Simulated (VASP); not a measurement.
All values below come from RPBE GGA, VASP's PBE PAW potentials (set 64) (plane waves; VASP 6.6.1).

Input for VASP

KPOINTS:
```
kpoints
0
Gamma
 11 11 11
0 0 0
```

INCAR:
```
ALGO=Normal
EDIFF=1E-7
ENCUT=520
GGA=RP
ISIF=2
ISMEAR=-5
LASPH=.TRUE.
LCHARG=.TRUE.
LMAXMIX=6
LORBIT=11
LREAL=.FALSE.
LWAVE=.FALSE.
NEDOS=601
NELM=100
PREC=Accurate
SYSTEM=HgSe
```

**POSCAR**
```
HgSe
1
    0.0000000000     3.1807988615     3.1807988615
    3.1807988615     0.0000000000     3.1807988615
    3.1807988615     3.1807988615     0.0000000000
Hg Se
1 1
Direct
  0.0000000000   0.0000000000   0.0000000000
  0.2500000000   0.2500000000   0.2500000000
```

POTCAR, in this order: Hg Se (PBE.64 set). Program: vasp_std.

What VASP printed:

File OUTCAR:
```
 ion  position               nearest neighbor table
   1  0.000  0.000  0.000-   2 2.75   2 2.75   2 2.75   2 2.75
   2  0.250  0.250  0.250-   1 2.75   1 2.75   1 2.75   1 2.75
  LATTYP: Found a face centered cubic cell.
 ALAT       =     6.3615977230
 Subroutine PRICEL returns:
 Original cell was already a primitive cell.
 Subroutine GETGRP returns: Found 24 space group operations
The static configuration has the point symmetry T_d .
The dynamic configuration has the point symmetry T_d .
 Subroutine INISYM returns: Found 24 space group operations
 Subroutine IBZKPT returns following result:
 Found     56 irreducible k-points:

 Following reciprocal coordinates:
            Coordinates               Weight
  0.000000  0.000000  0.000000      1.000000
  0.090909  0.000000  0.000000      8.000000
  0.181818  0.000000  0.000000      8.000000
  0.272727  0.000000  0.000000      8.000000
  0.363636  0.000000  0.000000      8.000000
  0.454545  0.000000  0.000000      8.000000
  0.090909  0.090909  0.000000      6.000000
  0.181818  0.090909  0.000000     24.000000
  0.272727  0.090909  0.000000     24.000000
  0.363636  0.090909  0.000000     24.000000
  0.454545  0.090909  0.000000     24.000000
 -0.454545  0.090909  0.000000     24.000000
 -0.363636  0.090909  0.000000     24.000000
 -0.272727  0.090909  0.000000     24.000000
 -0.181818  0.090909  0.000000     24.000000
 -0.090909  0.090909  0.000000     12.000000
  0.181818  0.181818  0.000000      6.000000
  0.272727  0.181818  0.000000     24.000000
  0.363636  0.181818  0.000000     24.000000
  0.454545  0.181818  0.000000     24.000000
 -0.454545  0.181818  0.000000     24.000000
 -0.363636  0.181818  0.000000     24.000000
 -0.272727  0.181818  0.000000     24.000000
 -0.181818  0.181818  0.000000     12.000000
  0.272727  0.272727  0.000000      6.000000
  0.363636  0.272727  0.000000     24.000000
  0.454545  0.272727  0.000000     24.000000
 -0.454545  0.272727  0.000000     24.000000
 -0.363636  0.272727  0.000000     24.000000
 -0.272727  0.272727  0.000000     12.000000
  0.363636  0.363636  0.000000      6.000000
  0.454545  0.363636  0.000000     24.000000
 -0.454545  0.363636  0.000000     24.000000
 -0.363636  0.363636  0.000000     12.000000
  0.454545  0.454545  0.000000      6.000000
 -0.454545  0.454545  0.000000     12.000000
  0.272727  0.181818  0.090909     24.000000
  0.363636  0.181818  0.090909     48.000000
  0.454545  0.181818  0.090909     48.000000
 -0.454545  0.181818  0.090909     48.000000
   k-points           NKPTS =     56   k-points in BZ     NKDIM =     56   number of bands    NBANDS=     13
   number of dos      NEDOS =    601   number of ions     NIONS =      2
   total plane-waves  NPLWV =  46656
   dimension x,y,z NGX =    36 NGY =   36 NGZ =   36
   dimension x,y,z NGXF=    72 NGYF=   72 NGZF=   72
   ions per type =               1   1
   PREC   = accura    normal or accurate (medium, high low for compatibility)
   ISTART =      0    job   : 0-new  1-cont  2-samecut
   ICHARG =      2    charge: 1-file 2-atom 10-const
   ISPIN  =      1    spin polarized calculation?
   LNONCOLLINEAR =      F non collinear calculations
   LSORBIT =      F    spin-orbit coupling
   INIWAV =      1    electr: 0-lowe 1-rand  2-diag
   ENCUT  =  520.0 eV  38.22 Ry    6.18 a.u.   8.36  8.36  8.36*2*pi/ulx,y,z
   NELM   =    100;   NELMIN=  2; NELMDL= -5     # of ELM steps
   EDIFF  = 0.1E-06   stopping-criterion for ELM
   LREAL  =      F    real-space projection
   NLSPLINE    = F    spline interpolate recip. space projectors
   LMAXMIX     =    6 max onsite mixed and CHGCAR
...
```

**OSZICAR**
```
       N       E                     dE             d eps       ncg     rms          rms(c)
DAV:   1     0.113597681089E+03    0.11360E+03   -0.84889E+03  1472   0.121E+03
DAV:   2     0.145690428267E+01   -0.11214E+03   -0.10667E+03  1581   0.276E+02
DAV:   3    -0.366932212912E+01   -0.51262E+01   -0.50975E+01  1751   0.606E+01
DAV:   4    -0.370053520844E+01   -0.31213E-01   -0.31207E-01  1541   0.480E+00
DAV:   5    -0.370073230867E+01   -0.19710E-03   -0.19708E-03  1761   0.365E-01    0.630E+00
DAV:   6    -0.341355319555E+01    0.28718E+00   -0.59676E-01  2131   0.109E+01    0.505E+00
DAV:   7    -0.340859350674E+01    0.49597E-02   -0.11665E-01  1596   0.273E+00    0.236E+00
DAV:   8    -0.341008052852E+01   -0.14870E-02   -0.13128E-02  1511   0.157E+00    0.195E-01
DAV:   9    -0.341023742446E+01   -0.15690E-03   -0.18954E-03  1721   0.624E-01    0.644E-02
DAV:  10    -0.341032752366E+01   -0.90099E-04   -0.22739E-04  1511   0.197E-01    0.398E-02
DAV:  11    -0.341038758515E+01   -0.60061E-04   -0.15716E-04  1476   0.120E-01    0.198E-02
DAV:  12    -0.341038406724E+01    0.35179E-05   -0.15645E-05  1686   0.581E-02    0.720E-03
DAV:  13    -0.341038517021E+01   -0.11030E-05   -0.29146E-06  1491   0.117E-02    0.244E-03
DAV:  14    -0.341038548195E+01   -0.31173E-06   -0.78760E-07  1501   0.650E-03    0.222E-03
DAV:  15    -0.341038552000E+01   -0.38046E-07   -0.21650E-08  1273   0.129E-03
   1 F= -.34103855E+01 E0= -.34103855E+01  d E =0.000000E+00
```

OUTCAR:
```
------------------------ aborting loop because EDIFF is reached ----------------------------------------
  FORCE on cell =-STRESS in cart. coord.  units (eV):
  Direction    XX          YY          ZZ          XY          YZ          ZX
  --------------------------------------------------------------------------------------
  Total        0.0053948      0.0053948      0.0053948      0.0000000     -0.0000000     -0.0000000
  in kB        0.1342911      0.1342911      0.1342911      0.0000000     -0.0000000     -0.0000000
  external PRESSURE =       0.1342911 kB  Pullay stress =       0.0000000 kB
  volume of cell :       64.36
      direct lattice vectors                 reciprocal lattice vectors
     0.000000000  3.180798862  3.180798862    -0.157193215  0.157193215  0.157193215
     3.180798862  0.000000000  3.180798862     0.157193215 -0.157193215  0.157193215
     3.180798862  3.180798862  0.000000000     0.157193215  0.157193215 -0.157193215
  FREE ENERGIE OF THE ION-ELECTRON SYSTEM (eV)
  ---------------------------------------------------
  free  energy   TOTEN  =        -3.4103855200 eV

  energy  without entropy=       -3.4103855200  energy(sigma->0) =       -3.41038552

 total charge

# of ion       s       p       d       tot
------------------------------------------
    1        0.696   0.317   9.399  10.413
    2        1.466   2.268   0.023   3.757
--------------------------------------------------
tot          2.162   2.586   9.422  14.170
```
(Selected blocks of OUTCAR.)

For a metal the tetrahedron method with Blöchl corrections gives inexact stress and forces.

The compound is HgSe in the zinc blende structure. It was relaxed first, which changed the volume by +15 %.
